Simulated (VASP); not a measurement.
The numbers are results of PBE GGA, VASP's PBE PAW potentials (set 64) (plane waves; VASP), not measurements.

Input for VASP

**KPOINTS**
```
kpoints
0
Gamma
  7 7 1
```

**POSCAR**
```
Ta(111) slab
1.0
  4.6946652018   0.0000000000   0.0000000000
 -2.3473320979   4.0656990383   0.0000000000
  0.0000000000   0.0000000000  30.4219360974
Ta
16
Cart
  0.0000000000   0.0000000000   8.3275733285
  2.3473351159   1.3552316575   9.0757051790
 -0.0000020120   2.7104673808   9.8436858490
  0.0000000000   0.0000000000  10.9521089842
  2.3473351159   1.3552316575  11.8648899201
 -0.0000020120   2.7104673808  12.7883694720
  0.0000000000   0.0000000000  13.7806899075
  2.3473351159   1.3552316575  14.7216178057
 -0.0000020120   2.7104673808  15.7003182917
  0.0000000000   0.0000000000  16.6412461899
  2.3473351159   1.3552316575  17.6335666254
 -0.0000020120   2.7104673808  18.5570461773
 -2.3473320979   4.0656990383  19.4698271132
  2.3473351159   1.3552316575  20.5782502484
 -0.0000020120   2.7104673808  21.3462309184
  0.0000000000   0.0000000000  22.0943627689
```

**INCAR**
```
ALGO=Normal
DIPOL=0.5 0.5 0.5
EDIFF=1E-6
ENCUT=400
GGA=PE
IDIPOL=3
ISMEAR=1
LASPH=.TRUE.
LCHARG=.FALSE.
LDIPOL=.TRUE.
LMAXMIX=6
LORBIT=11
LREAL=.FALSE.
LVHAR=.TRUE.
LWAVE=.FALSE.
NELM=100
NELMIN=4
PREC=Normal
SIGMA=0.1
SYSTEM=Ta(111) slab
```

POTCAR, in this order: Ta_pv (PBE.64 set). Program: vasp_std. Read from the step before: WAVECAR.

Output

### OUTCAR
```
 ion  position               nearest neighbor table
   1  0.000  0.000  0.274-   4 2.62   2 2.81   2 2.81   2 2.81   3 3.11   3 3.11   3 3.11
   2  0.667  0.333  0.298-   5 2.79   1 2.81   1 2.81   1 2.81   3 2.82   3 2.82   3 2.82   4 3.30
                             4 3.30   4 3.30
   3  0.333  0.667  0.324-   2 2.82   2 2.82   2 2.82   4 2.93   4 2.93   4 2.93   6 2.94   1 3.11
                             1 3.11   1 3.11   5 3.38   5 3.38   5 3.38
   4  0.000  0.000  0.360-   1 2.62   7 2.83   5 2.86   5 2.86   5 2.86   3 2.93   3 2.93   3 2.93
                             6 3.27   6 3.27   6 3.27   2 3.30   2 3.30   2 3.30
   5  0.667  0.333  0.390-   2 2.79   8 2.86   4 2.86   4 2.86   4 2.86   6 2.86   6 2.86   6 2.86
                             7 3.32   7 3.32   7 3.32   3 3.38   3 3.38   3 3.38
   6  0.333  0.667  0.420-   5 2.86   5 2.86   5 2.86   7 2.89   7 2.89   7 2.89   9 2.91   3 2.94
                             4 3.27   4 3.27   4 3.27   8 3.33   8 3.33   8 3.33
   7  0.000  0.000  0.453-   4 2.83  10 2.86   8 2.87   8 2.87   8 2.87   6 2.89   6 2.89   6 2.89
                             5 3.32   5 3.32   5 3.32   9 3.32   9 3.32   9 3.32
   8  0.667  0.333  0.484-   5 2.86   7 2.87   7 2.87   7 2.87   9 2.88   9 2.88   9 2.88  11 2.91
                            10 3.32  10 3.32  10 3.32   6 3.33   6 3.33   6 3.33
   9  0.333  0.667  0.516-  12 2.86  10 2.87  10 2.87  10 2.87   8 2.88   8 2.88   8 2.88   6 2.91
                             7 3.32   7 3.32   7 3.32  11 3.33  11 3.33  11 3.33
  10  0.000  0.000  0.547-  13 2.83   7 2.86   9 2.87   9 2.87   9 2.87  11 2.89  11 2.89  11 2.89
                            12 3.32  12 3.32  12 3.32   8 3.32   8 3.32   8 3.32
  11  0.667  0.333  0.580-  12 2.86  12 2.86  12 2.86  10 2.89  10 2.89  10 2.89   8 2.91  14 2.94
                            13 3.27  13 3.27  13 3.27   9 3.33   9 3.33   9 3.33
  12  0.333  0.667  0.610-  15 2.79   9 2.86  13 2.86  13 2.86  13 2.86  11 2.86  11 2.86  11 2.86
                            10 3.32  10 3.32  10 3.32  14 3.38  14 3.38  14 3.38
  13  0.000  0.000  0.640-  16 2.62  10 2.83  12 2.86  12 2.86  12 2.86  14 2.93  14 2.93  14 2.93
                            11 3.27  11 3.27  11 3.27  15 3.30  15 3.30  15 3.30
  14  0.667  0.333  0.676-  15 2.82  15 2.82  15 2.82  13 2.93  13 2.93  13 2.93  11 2.94  16 3.11
                            16 3.11  16 3.11  12 3.38  12 3.38  12 3.38
  15  0.333  0.667  0.702-  12 2.79  16 2.81  16 2.81  16 2.81  14 2.82  14 2.82  14 2.82  13 3.30
                            13 3.30  13 3.30
  16  0.000  0.000  0.726-  13 2.62  15 2.81  15 2.81  15 2.81  14 3.11  14 3.11  14 3.11
  LATTYP: Found a hexagonal cell.
 ALAT       =     4.6946652018
 C/A-ratio  =     6.4801076945
 Subroutine PRICEL returns:
 Original cell was already a primitive cell.
 Subroutine GETGRP returns: Found 12 space group operations
The static configuration has the point symmetry D_3d.
The dynamic configuration has the point symmetry D_3d.
 Subroutine INISYM returns: Found 12 space group operations
...
```

### OSZICAR
```
       N       E                     dE             d eps       ncg     rms          rms(c)
DAV:   1    -0.182489191095E+03   -0.18249E+03   -0.32615E-03  2424   0.298E-01    0.207E-01
DAV:   2    -0.182597814208E+03   -0.10862E+00   -0.25573E-01  2423   0.257E+00    0.153E+00
DAV:   3    -0.182486649299E+03    0.11116E+00   -0.19710E-01  2463   0.240E+00    0.570E-02
DAV:   4    -0.182487190183E+03   -0.54088E-03   -0.56914E-03  2056   0.167E-01    0.119E-02
DAV:   5    -0.182487220859E+03   -0.30675E-04   -0.29252E-04  2216   0.447E-02    0.133E-02
DAV:   6    -0.182487221275E+03   -0.41602E-06   -0.14632E-05  1720   0.144E-02    0.968E-03
DAV:   7    -0.182487220973E+03    0.30201E-06   -0.17682E-06  1352   0.750E-03
   1 F= -.18248722E+03 E0= -.18248764E+03  d E =0.124514E-02
```

**OUTCAR**
```
------------------------ aborting loop because EDIFF is reached ----------------------------------------
  FORCE on cell =-STRESS in cart. coord.  units (eV):
  Direction    XX          YY          ZZ          XY          YZ          ZX
  --------------------------------------------------------------------------------------
  Total       -2.7278436     -2.7278432     -0.0351999     -0.0000003      0.0000000      0.0000000
  in kB       -7.5266781     -7.5266770     -0.0971237     -0.0000009      0.0000000      0.0000000
  external PRESSURE =      -5.0501596 kB  Pullay stress =       0.0000000 kB
  volume of cell :      580.67
      direct lattice vectors                 reciprocal lattice vectors
     4.694665202  0.000000000  0.000000000     0.213007735  0.122980055  0.000000000
    -2.347332098  4.065699038  0.000000000     0.000000000  0.245960163  0.000000000
     0.000000000  0.000000000 30.421936097     0.000000000  0.000000000  0.032871018
 POSITION                                       TOTAL-FORCE (eV/Angst)
 -----------------------------------------------------------------------------------
      0.00000      0.00000      8.32757         0.000000     -0.000000     -0.017781
      2.34734      1.35523      9.07571        -0.000000     -0.000000     -0.006645
     -0.00000      2.71047      9.84369        -0.000000      0.000000      0.005324
      0.00000      0.00000     10.95211         0.000000      0.000000      0.011571
      2.34734      1.35523     11.86489        -0.000000      0.000000      0.000793
     -0.00000      2.71047     12.78837        -0.000000     -0.000000      0.000994
      0.00000      0.00000     13.78069         0.000000     -0.000000      0.006716
      2.34734      1.35523     14.72162         0.000000     -0.000000      0.000340
     -0.00000      2.71047     15.70032         0.000000      0.000000     -0.000340
      0.00000      0.00000     16.64125         0.000000      0.000000     -0.006716
      2.34734      1.35523     17.63357         0.000000      0.000000     -0.000994
     -0.00000      2.71047     18.55705        -0.000000      0.000000     -0.000793
      0.00000      0.00000     19.46983         0.000000     -0.000000     -0.011571
      2.34734      1.35523     20.57825         0.000000     -0.000000     -0.005324
     -0.00000      2.71047     21.34623         0.000000      0.000000      0.006645
      0.00000      0.00000     22.09436         0.000000      0.000000      0.017781
 -----------------------------------------------------------------------------------
    total drift:                                0.000000     -0.000000      0.000000
  FREE ENERGIE OF THE ION-ELECTRON SYSTEM (eV)
  ---------------------------------------------------
  free  energy   TOTEN  =      -182.4872209725 eV

  energy  without entropy=     -182.4884661124  energy(sigma->0) =     -182.48763602

 total charge

# of ion       s       p       d       tot
------------------------------------------
    1        0.406   6.036   2.450   8.892
    2        0.399   6.110   2.480   8.989
    3        0.367   6.164   2.316   8.846
    4        0.373   6.180   2.406   8.960
    5        0.371   6.160   2.426   8.957
    6        0.368   6.173   2.339   8.881
    7        0.368   6.171   2.374   8.912
    8        0.367   6.165   2.366   8.898
    9        0.367   6.165   2.366   8.898
   10        0.368   6.171   2.374   8.912
   11        0.368   6.173   2.339   8.881
   12        0.371   6.160   2.426   8.957
   13        0.373   6.180   2.406   8.960
   14        0.367   6.164   2.316   8.846
   15        0.399   6.110   2.480   8.989
   16        0.406   6.036   2.450   8.892
--------------------------------------------------
tot          6.037  98.318  38.314 142.669
```
(Selected blocks of OUTCAR.)

The cell is a thin slab with vacuum, built from Ta (bcc): (111) face.
